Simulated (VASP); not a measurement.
## A slab model of Cr2C(OH)2 MXene monolayer

Aim: model Cr2C(OH)2 MXene monolayer by a slab and find how far its highest filled level lies below the vacuum.

Method: PBEsol with D3(BJ), spin-polarised from a ferromagnetic start; plane waves and PAW (H, O, Cr, C), in VASP 6.6.1.

This is a report of a sequence of runs, with most program output left out.

**1. Set-up**

The cell holds 7 atoms: 2 H, 2 O, 2 Cr and 1 C. Cell: a = 2.836 Å, b = 2.836 Å, c = 24.169 Å, α = 90.0°, β = 90.0°, γ = 120.0°. Vacuum lies along c.

As a file:

```
H O Cr C
1.0
     2.83598    0.00000    0.00000
    -1.41799    2.45603    0.00000
     0.00000    0.00000   24.16879
H O Cr C
2 2 2 1
Direct
  0.33333 0.66667 0.37238
  0.66667 0.33333 0.62762
  0.33333 0.66667 0.41293
  0.66667 0.33333 0.58707
  0.66667 0.33333 0.45370
  0.33333 0.66667 0.54630
  0.00000 0.00000 0.50000
```

**2. Surface relaxation**

The sheet's cell relaxes in its plane with the atoms, while the vacuum is kept.

INCAR

```
SYSTEM = Cr2H2CO2
PREC = Normal
ENCUT = 520
EDIFF = 1E-05
NELM = 120
ISMEAR = -1
SIGMA = 0.05
LREAL = .FALSE.
ALGO = Fast
GGA = PS
IVDW = 12
NBANDS = 25
ISPIN = 2
MAGMOM = 0 0 0 0 3 3 0
LMAXMIX = 4
LORBIT = 11
LWAVE = .FALSE.
LCHARG = .FALSE.
KPAR = 2
IBRION = 2
NSW = 40
ISIF = 3
EDIFFG = -0.02
POTIM = 0.4
IDIPOL = 3
LDIPOL = .TRUE.
DIPOL = 0.5 0.5 0.5
LATTICE_CONSTRAINTS = .TRUE. .TRUE. .FALSE.
```

POSCAR

```
Cr2H2CO2
1.0
    2.8359760000      0.0000000000      0.0000000000
   -1.4179880000      2.4560272605      0.0000000000
    0.0000000000      0.0000000000     24.1687888490
H O Cr C
2 2 2 1
Direct
    0.3333333333      0.6666666667      0.3723810927
    0.6666666667      0.3333333333      0.6276189073
    0.3333333333      0.6666666667      0.4129292561
    0.6666666667      0.3333333333      0.5870707439
    0.6666666667      0.3333333333      0.4537005938
    0.3333333333      0.6666666667      0.5462994062
    0.0000000000      0.0000000000      0.5000000000
```

KPOINTS

```
Automatic mesh
0
Gamma
12 12 1
0 0 0
```

PAW data sets: H, O, Cr and C (PBE family, release 64).

Run with:

```bash
$ mpirun -np 2 vasp_std
```

Run time: 32 min. Hardware: 2 MPI ranks of AMD EPYC 7R43, shared host; peak memory 0.6 GiB.

The magnetic state follows from one typed start and may not be the lowest. LASPH is off, so gradient terms of the non-spherical density inside the spheres are left out; for open d or f shells this can shift gaps and moments. The PAW data sets were made with PBE, which is usual practice but a small mismatch for other functionals. After so large a change of volume the plane waves of the start cell no longer fit, so the final stress carries a basis-set error. The data set Cr keeps the semicore shell frozen, which is cheaper and a little less accurate. The run keeps the 12 symmetry operations of its start, so it cannot find a distortion of lower symmetry.

Step by step:

```
step  energy less that of the first step (eV)  largest force (eV/Å)  pressure (GPa)  volume (Å³)
   1                                   0.0000                3.7860            9.09       168.34
   2                                  -0.6640                6.1660            2.46       186.51
   3                                  -0.8933                3.4952            3.60       179.90
   4                                  -0.6387                3.4931           -3.76       192.87
   5                                  -1.1425                0.5911           -0.50       184.74
   6                                  -1.1439                0.4657            0.58       184.48
   7                                  -1.1441                0.5129            0.54       184.58
   8                                  -1.1544                0.0845           -0.03       186.45
   9                                  -1.1544                0.0607            0.03       186.26
  10                                  -1.1545                0.0651            0.02       186.29
  11                                  -1.1550                0.0479            0.05       186.03
  12                                  -1.1559                0.0919            0.13       185.37
  13                                  -1.1560                0.0916            0.15       185.28
  14                                  -1.1566                0.1380            0.18       185.11
  15                                  -1.1568                0.1314            0.16       185.08
  16                                  -1.1574                0.1140            0.13       184.99
  17                                  -1.1583                0.0784            0.04       184.82
  18                                  -1.1583                0.0547           -0.16       184.49
  19                                  -1.1583                0.0465           -0.06       184.64
  20                                  -1.1584                0.0040           -0.06       184.62
```

```
cell as run  before  after  change
      a (Å)   2.836  2.970  +4.7 %
      b (Å)   2.836  2.970  +4.7 %
```

The atoms that moved most (Å, along periodic axes as changes of fractional coordinates times the final cell, across vacuum about the mean position):

```
atom     dx     dy      dz  length
 Cr5  0.000  0.000   0.130   0.130
 Cr6  0.000  0.000  -0.130   0.130
  O4  0.000  0.000   0.105   0.105
  O3  0.000  0.000  -0.105   0.105
  H1  0.000  0.000  -0.103   0.103
  H2  0.000  0.000   0.103   0.103
```

The relaxed structure:

```xyz
7
Lattice="2.9699 0.0000 0.0000 -1.4850 2.5720 0.0000 0.0000 0.0000 24.1688" Properties=species:S:1:pos:R:3
H     0.0000    1.7147    8.8970
H     1.4850    0.8573   15.2718
O     0.0000    1.7147    9.8747
O     1.4850    0.8573   14.2941
Cr    1.4850    0.8573   11.0953
Cr    0.0000    1.7147   13.0735
C     0.0000    0.0000   12.0844
```

This step gave:

* electronic cycles: 335
* electrons: 30
* free energy (TOTEN): -52.6329 eV
* energy at zero smearing: -52.6058 eV
* Fermi energy: 0.5619 eV
* moment of the cell, from the last line of the log: 3.205 μB
* metallic: yes
* dipole moment: 0, 0, 0 e·Å

Spin moment in the PAW sphere by atom:

```
atom  spin moment in the PAW sphere (μB)
  H1                                0.01
  H2                                0.01
  O3                                0.01
  O4                                0.01
 Cr5                                1.58
 Cr6                                1.58
  C7                               -0.12
```

The run ended after 20 ionic steps, 1.158 eV below its first step, once forces and stress met EDIFFG = -0.02.

**3. Vacuum level and density of states**

A static run writes the electrostatic potential without exchange and correlation (LVHAR), which is flat in the vacuum and gives the level to count from. The dipole correction cancels the field that unlike faces would set up across the vacuum.

INCAR

```
SYSTEM = Cr2H2CO2
PREC = Normal
ENCUT = 520
EDIFF = 1E-06
NELM = 120
ISMEAR = -1
SIGMA = 0.05
LREAL = .FALSE.
ALGO = Fast
GGA = PS
IVDW = 12
NBANDS = 36
ISPIN = 2
MAGMOM = 0 0 0 0 3 3 0
LMAXMIX = 4
LORBIT = 11
LWAVE = .FALSE.
LCHARG = .TRUE.
IDIPOL = 3
LDIPOL = .TRUE.
DIPOL = 0.5 0.5 0.5
LVHAR = .TRUE.
LVACPOTAV = .TRUE.
LELF = .TRUE.
NEDOS = 1500
```

POSCAR

```
Cr2H2CO2
1.0
    2.9699236311      0.0000000000      0.0000000000
   -1.4849618155      2.5720293118      0.0000000000
    0.0000000000      0.0000000000     24.1687888490
H O Cr C
2 2 2 1
Direct
    0.3333333333      0.6666666667      0.3681179547
    0.6666666667      0.3333333333      0.6318820453
    0.3333333333      0.6666666667      0.4085728885
    0.6666666667      0.3333333333      0.5914271115
    0.6666666667      0.3333333333      0.4590768372
    0.3333333333      0.6666666667      0.5409231628
    0.0000000000      0.0000000000      0.5000000000
```

KPOINTS is that of step 2.

KPOINTS_OPT

```
Line mode
14
Line-mode
Reciprocal
  0.00000000   0.00000000   0.00000000 GAMMA
  0.50000000   0.00000000   0.00000000 M

  0.50000000   0.00000000   0.00000000 M
  0.33333333   0.33333333   0.00000000 K

  0.33333333   0.33333333   0.00000000 K
  0.00000000   0.00000000   0.00000000 GAMMA
```

Run with:

```bash
$ mpirun -np 2 vasp_std
```

Wall time 6.9 min (2 MPI ranks); peak memory 0.6 GiB.

With spin, VASP writes an ELF for each channel.

Numbers from this step:

```
electronic cycles                                 : 39
free energy (TOTEN)                               : -52.6442 eV
energy at zero smearing                           : -52.6170 eV
Fermi energy                                      : 0.5575 eV
moment of the cell, from the last line of the log : 3.196 μB
DOS at the Fermi level                            : 7.097 states/eV/cell
vacuum levels                                     : 2.333, 2.333 eV
work functions of the upper and lower face        : 1.775, 1.775 eV
```

Spin up. Electronic bands along the path, in eV, zero at the Fermi level; # counts the bands kept:

```
          point    #10    #11    #12    #13   #14   #15   #16   #17
              Γ  -2.10  -1.50  -0.14  -0.14  0.02  0.06  0.13  0.13
0.54 of the way  -1.09  -0.88  -0.24   0.12  0.12  0.43  1.44  1.68
              M  -0.56  -0.50  -0.04  -0.03  0.82  1.09  1.80  2.64
0.54 of the way  -0.80  -0.72  -0.12  -0.05  0.75  1.48  2.07  3.00
              K  -1.23  -1.11  -0.13  -0.13  0.76  2.14  2.14  2.50
0.54 of the way  -1.85  -0.68  -0.12  -0.04  0.19  0.39  1.42  1.73
              Γ  -2.10  -1.50  -0.14  -0.14  0.02  0.06  0.13  0.13
```

Of the projections kept (H, O, Cr, C), the largest for each band there; the rest of the weight can lie on other orbitals:

```
point      #10      #11      #12      #13      #14      #15      #16      #17
    Γ  Cr 0.99  Cr 0.99  Cr 0.99  Cr 0.99  Cr 0.49   O 0.65  Cr 0.81  Cr 0.81
    M  Cr 0.99  Cr 0.96  Cr 0.99  Cr 0.96  Cr 0.89  Cr 0.86  Cr 0.83  Cr 0.70
    K  Cr 0.92  Cr 0.89  Cr 0.96  Cr 0.96  Cr 0.88  Cr 0.84  Cr 0.84  Cr 0.86
    Γ  Cr 0.99  Cr 0.99  Cr 0.99  Cr 0.99  Cr 0.49   O 0.65  Cr 0.81  Cr 0.81
```

The density of states has structure finer than the step of the table below, so its rows give means over 1 eV, whole bins alone (the curve runs from -12.0 to 7.92 eV). Peaks (eV: height): total up -9.2: 4.41, -5.4: 3.81, -5.1: 3.75, 0.0: 6.95; total down -9.1: 4.79, -4.8: 4.03, -3.6: 3.89, 1.4: 5.63; H s up -9.2: 0.755; H s down -9.1: 0.827; H p down -9.1: 0.0754, -4.8: 0.026, 5.4: 0.0439, 7.1: 0.0396.

Means over bins of 0.081 eV. Density of states against energy, zero at the Fermi level; means over each step; 7 of 19 lines; values in states/eV/cell:

```
energy (eV)  total up  total down   H s up  H s down  H p down   O s up  O s down
        -11     0.277       0.307   3.5e-4    3.4e-4    3.4e-5        0         0
        -10     0.399       0.242   0.0649    0.0395   0.00354  0.00789   0.00484
         -9      1.60        1.75    0.268     0.299    0.0268   0.0432    0.0498
         -8    0.0615     0.00930  0.00106    8.0e-4    6.7e-5   3.3e-4    2.4e-4
         -7      1.06       0.796  0.00303   0.00251   0.00552  0.00372   0.00251
         -6      1.65        1.23  0.00710   0.00228   0.00897  0.00714   0.00608
         -5      2.54        2.91   0.0121    0.0128    0.0173  0.00763   0.00835
         -4      1.56        1.69   0.0104    0.0110   0.00513  0.00432   0.00649
         -3     0.476       0.358  0.00252    2.2e-4   0.00148  0.00111    4.1e-4
         -2     0.926       0.282  0.00464   0.00234    2.4e-4  0.00358    7.3e-4
         -1      1.47       0.737  0.00515   0.00402    8.9e-4  0.00586   0.00258
          0      3.13        1.07  0.00885   0.00495   0.00426   0.0240   0.00881
          1      1.56        2.90  0.00379    0.0126   0.00951   0.0190    0.0274
          2      1.41        2.88   0.0131   0.00502    0.0117   0.0362    0.0189
          3      1.83        1.57  0.00863    0.0159    0.0133   0.0153    0.0364
          4      1.67        1.94  0.00476   0.00780    0.0116  0.00655    0.0136
          5      1.61        2.04   0.0116   0.00891    0.0212  0.00963   0.00984
          6      1.23        1.57  0.00939    0.0100    0.0153  0.00875   0.00698
          7      1.53        1.36   0.0168    0.0157    0.0152   0.0164    0.0130
```

The planar average of the electrostatic potential oscillates, so the rows of the table below give means over windows of 1 Å about each position, cut where the curve ends. Its maxima inside the range that stand out by 2 % of the span (Å: eV): 9.2: 0.0858, 10.4: -5.50, 11.5: -9.42, 12.1: -9.79, 12.7: -9.42, 13.7: -5.50, 14.9: 0.0858. Its minima: 8.9: -0.641, 10.0: -6.67, 11.1: -9.82, 11.8: -10.6, 12.3: -10.6, 13.0: -9.82, 14.2: -6.67, 15.3: -0.641.

Zero at the Fermi level. Planar average of the electrostatic potential against height; means over each step:

height (Å), planar average of the electrostatic potential (eV) and a bar from the least value:
```
        0        1.8 ##############################
        1        1.8 ##############################
        2        1.8 ##############################
        3        1.8 ##############################
        4        1.8 ##############################
        5        1.8 ##############################
        6        1.7 ##############################
        7        1.6 ##############################
        8        1.1 ############################
        9       -0.5 ########################
       10       -5.8 ###########
       11       -8.7 ####
       12      -10.2 
       13       -9.3 ##
       14       -6.2 ##########
       15       -1.2 #######################
       16        0.8 ############################
       17        1.6 ##############################
       18        1.7 ##############################
       19        1.8 ##############################
       20        1.8 ##############################
       21        1.8 ##############################
       22        1.8 ##############################
       23        1.8 ##############################
       24        1.8 ##############################
```

Density of states in the PAW spheres, an atom over height of the layer and energy from the Fermi level.

Ten even steps from '_' (0.00 states/eV) to '@' (2.45 states/eV), each cell a mean:
```
____==__==____
____@@__@@____
____++__++____
____==__==____
____--__--____
____::__::____
____::__::____
____..__..____
______________
______________
____::::::____
__..--::--..__
__..::..::..__
__--::..::--__
__++==::==++__
__----::----__
__::..__..::__
__::..__..::__
__::..__..::__
__..______..__
______________
______________
```
Columns: height of the layer (Å) from 8.9 to 15.3 (not evenly spaced); rows upwards: energy from the Fermi level (eV) from -7.9 to 0.5.

Spin down. The electronic bands at the labelled points (eV, zero at the Fermi level; # counts the bands kept):

```
          point     #6     #7     #8     #9    #10   #11   #12   #13
              Γ  -4.42  -2.65  -2.65  -0.86  -0.86  0.09  0.31  0.37
0.54 of the way  -4.70  -3.76  -3.51  -1.52   0.25  0.55  0.91  1.41
              M  -4.85  -3.58  -3.58  -2.17   0.98  1.25  1.52  1.69
0.54 of the way  -4.86  -4.63  -3.56  -1.07   0.61  0.93  1.45  1.69
              K  -4.89  -4.89  -3.54   0.11   0.25  0.25  1.54  1.54
0.54 of the way  -4.63  -3.96  -3.74  -0.82  -0.52  0.76  1.08  1.21
              Γ  -4.42  -2.65  -2.65  -0.86  -0.86  0.09  0.31  0.37
```

Of the projections kept (H, O, Cr, C), the largest for each band there; the rest of the weight can lie on other orbitals:

```
point       #6       #7       #8       #9      #10      #11      #12      #13
    Γ  Cr 0.51   O 0.50   O 0.50  Cr 1.00  Cr 1.00  Cr 0.91   O 0.58  Cr 0.85
    M   O 0.80  Cr 0.57  Cr 0.44  Cr 0.96  Cr 0.98  Cr 0.97  Cr 0.97  Cr 0.96
    K  Cr 0.51  Cr 0.51  Cr 0.59  Cr 0.90  Cr 0.91  Cr 0.91  Cr 0.97  Cr 0.97
    Γ  Cr 0.51   O 0.50   O 0.50  Cr 1.00  Cr 1.00  Cr 0.91   O 0.58  Cr 0.85
```

Spin density in the ca plane at fractional y = 0.333, with atoms of H and O and Cr within 0.2 Å of it.

Values in e/Å³, 5 rows by 16 columns, each cell a mean:
```
0.0 0.0 0.0 0.0 0.4 0.1 0.0 0.0 0.0 0.0 0.0 0.0 0.0 0.0 0.0 0.0
0.0 0.0 0.0 0.2 1.2 0.3 0.0 0.0 0.0 0.0 0.0 0.0 0.0 0.0 0.0 0.0
0.0 0.0 0.0 0.0 0.4 0.1 0.0 0.0 0.0 0.0 0.0 0.0 0.0 0.0 0.0 0.0
0.0 0.0 0.0 0.0 0.0 0.0 0.1 0.0 0.0 0.0 0.0 0.0 0.0 0.0 0.0 0.0
0.0 0.0 0.0 0.0 0.0 0.0 0.1 0.0 0.0 0.0 0.0 0.0 0.0 0.0 0.0 0.0
```
Columns run along c (16.0 Å, from fractional 0.28 to 0.94 of the cell), rows up along a (3.0 Å). Atoms in or near the plane, at fractional coordinates: H at (0.63, 0.67), O at (0.59, 0.67), Cr at (0.46, 0.67).

Valence density in the ca plane at fractional y = 0.333, with atoms of H and O and Cr within 0.2 Å of it. It is the smooth field of the valence electrons, not physical close to the nuclei.

Ten steps, logarithmic in the rise over the least value, from '0' (0.0 e/Å³) to '9' (6.7 e/Å³), each cell a mean:
```
00000000000000012233554443335664310000000000
00000000000000001235776432247997531000000000
00000000000000001136887532248998641000000000
00000000000000001235776433246886531000000000
00000000000000012333454443334554210000000000
00000000000000123443334444433321100000000000
00000000000000123443334554432211000000000000
00000000000000113343334444433332100000000000
```
Columns run along c (16.0 Å, from fractional 0.15 to 0.81 of the cell), rows up along a (3.0 Å). Atoms in or near the plane, at fractional coordinates: H at (0.63, 0.67), O at (0.59, 0.67), Cr at (0.46, 0.67).

Electrostatic potential energy in the ca plane at fractional y = 0.333, with atoms of H and O and Cr within 0.2 Å of it. With pseudopotentials it is smooth inside the atoms' cores, unlike the true potential.

Values in eV, 5 rows by 16 columns, each cell a mean:
```
  2   2   3  -3 -21  -6  -1 -12  -5   0   2   2   2   2   2   2
  2   2   3  -7 -31 -10   0 -29 -26  -2   2   2   2   2   2   2
  2   2   3  -3 -21  -6  -1 -12  -5   0   2   2   2   2   2   2
  2   2   2   1  -2  -4  -8   0   3   2   2   2   2   2   2   2
  2   2   2   1  -2  -4  -8   0   3   2   2   2   2   2   2   2
```
Columns run along c (16.0 Å, from fractional 0.28 to 0.94 of the cell; values clipped at the 3rd and 97th percentile), rows up along a (3.0 Å). Atoms in or near the plane, at fractional coordinates: H at (0.63, 0.67), O at (0.59, 0.67), Cr at (0.46, 0.67).

The map of layer states is cut here 0.5 eV above the Fermi level, so it leaves out the states above that.

The vacuum level lies 1.78 eV above the Fermi level at the upper face; both faces agree, as the slab has next to no dipole.

The program found no field-free point at its default tolerance, and its printed vacuum level lies off the flat part of the planar average, by -0.02 eV at the upper face; the levels here are read from the flat part.

On this mesh the fine structure of the density of states is sampling noise, and high empty states may be cut by the number of bands.

**4. The slab in a field, field -0.1**

A field across the slab, with the atoms held, gives the electronic response: the dipole changes linearly with the field, and the energy has a linear term from the slab's own dipole and a quadratic one from its polarisability.

INCAR

```
SYSTEM = Cr2H2CO2
PREC = Normal
ENCUT = 520
EDIFF = 1E-06
NELM = 120
ISMEAR = -1
SIGMA = 0.05
LREAL = .FALSE.
ALGO = Fast
GGA = PS
IVDW = 12
NBANDS = 25
ISPIN = 2
MAGMOM = 0 0 0 0 3 3 0
LMAXMIX = 4
LORBIT = 11
LWAVE = .FALSE.
LCHARG = .FALSE.
KPAR = 2
IDIPOL = 3
LDIPOL = .TRUE.
DIPOL = 0.5 0.5 0.5
EFIELD = -0.1
LVHAR = .TRUE.
```

POSCAR is that of step 3.

KPOINTS is that of step 3.

Run with:

```bash
$ mpirun -np 2 vasp_std
```

Run time: 3.9 min. Hardware: 2 MPI ranks; peak memory 0.64 GiB.

Numbers from this step:

| Quantity | Value |
| --- | --- |
| electronic cycles | 45 |
| free energy (TOTEN) | -52.6467 eV |
| energy at zero smearing | -52.6195 eV |
| Fermi energy | 0.5367 eV |
| dipole moment | 0, 0, -0.05009 e·Å |

The planar average of the electrostatic potential oscillates, so the rows of the table below give means over windows of 1 Å about each position, cut where the curve ends. Its maxima inside the range that stand out by 2 % of the span (Å: eV): 6.3: 1.74, 9.2: 0.110, 10.4: -5.49, 11.5: -9.42, 12.1: -9.79, 12.7: -9.42, 13.7: -5.50, 14.9: 0.0671, 23.8: 2.39. Its minima: 0.3: 1.23, 8.9: -0.609, 10.0: -6.66, 11.1: -9.82, 11.8: -10.6, 12.3: -10.6, 13.0: -9.82, 14.2: -6.67, 15.4: -0.667.

Zero at the Fermi level. The planar average of the electrostatic potential by height; means over each step:

```
height (Å)  planar average of the electrostatic potential (eV)
         0                                                1.38
         1                                                1.30
         2                                                1.40
         3                                                1.49
         4                                                1.59
         5                                                1.68
         6                                                1.73
         7                                                1.68
         8                                                1.15
         9                                              -0.489
        10                                               -5.76
        11                                               -8.73
        12                                               -10.2
        13                                               -9.31
        14                                               -6.17
        15                                               -1.23
        16                                               0.806
        17                                                1.58
        18                                                1.78
        19                                                1.90
        20                                                2.01
        21                                                2.11
        22                                                2.21
        23                                                2.31
        24                                                2.33
```

VASP counts the dipole in electrons times Å, so a positive number points the physical dipole along −c. A positive EFIELD is likewise a physical field along −c.

Energy at zero smearing: -52.61949 eV.

(Continued in part 2 of 2.)

[Lines on the potential files, build, host, timing and source positions are cut from VASP's logs without a mark.]

[Logs are printed without paths, hosts, clocks, repeated set-up lines and the standing remarks that a program may print on its own settings, such as how far it seeks lower states.]

[Hosts, paths, dates, database ids (printed as entryN), source tags and the programs' standing remarks are cut or masked in the printed files.]

[Runs that stopped without an error message from VASP are left out.]

[In band tables of VASP the shares of atoms and orbitals are scaled to a sum of 1 inside the atoms' spheres.]
